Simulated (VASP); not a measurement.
Given:

```xyz
3
Lattice="0.0000 3.2358 3.2212 3.1025 0.0000 3.2212 3.1025 3.2358 0.0000" Properties=species:S:1:pos:R:3 pbc="T T T"
Mg     1.5512     1.6179     1.6106
Mg     4.6537     4.8537     4.8319
Si     0.0697     0.0000     0.0000
```

Computed with PBE GGA, VASP's PBE PAW potentials (set 64) (plane waves; VASP). Numerical set-up: 400 eV cut-off, 6×6×6 Γ-centred mesh, Gaussian smearing of 0.050 eV, potentials Mg Si.

Question: Predict the energy per atom (σ→0), band gap (on the k-mesh) with the smallest direct gap where there is one.

Answer: 
The band gap (on the k-mesh) is none (metal, semimetal or under 0.01 eV) and the energy per atom (σ→0) is -2.955 eV/atom.

The absolute energy has meaning only against runs of the same code, potentials and settings.

The compound is Mg2Si in the antifluorite structure. The cell was not relaxed at this level, atoms are displaced from their ideal sites.
